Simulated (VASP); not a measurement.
The cell holds one NiAl (CsCl type) (110) slab, with vacuum along c, ions free to move until forces fall under 0.03 eV/Å, no reconstruction beyond this cell, dipole correction on.

Input:

```
CELL_PARAMETERS angstrom
      2.89432     0.00000     0.00000
      0.00000     4.09318     0.00000
      0.00000     0.00000    29.34854
ATOMIC_POSITIONS crystal
  Al 0.50000 0.00000 0.28834
  Al 0.50000 0.50000 0.35980
  Al 0.50000 0.00000 0.43044
  Al 0.50000 0.50000 0.50000
  Al 0.50000 0.00000 0.56956
  Al 0.50000 0.50000 0.64020
  Al 0.50000 0.00000 0.71166
  Ni 0.00000 0.50000 0.29389
  Ni 0.00000 0.00000 0.36157
  Ni 0.00000 0.50000 0.42954
  Ni 0.00000 0.00000 0.50000
  Ni 0.00000 0.50000 0.57046
  Ni 0.00000 0.00000 0.63843
  Ni 0.00000 0.50000 0.70611
```

All values below come from PBE GGA, VASP's PBE PAW potentials (set 64) (plane waves; VASP). Numerical set-up: 400 eV cut-off, 10×7×1 Γ-centred mesh, first-order Methfessel-Paxton smearing of 0.10 eV, potentials Al Ni.

Slab and bulk use different k-meshes, so the surface energy is good to a few per cent at best.

Predict its surface energy, work function, band gap (on the k-mesh).

```json
{
  "surface_energy": "1.57 J/m^2",
  "work_function": "4.75 eV",
  "band gap (on the k-mesh)": "none (metal, semimetal or under 0.01 eV)"
}
```

The cell is a thin slab with vacuum, built from NiAl (CsCl type): (110) face. The run is not spin-polarised, so no magnetic state was tried.
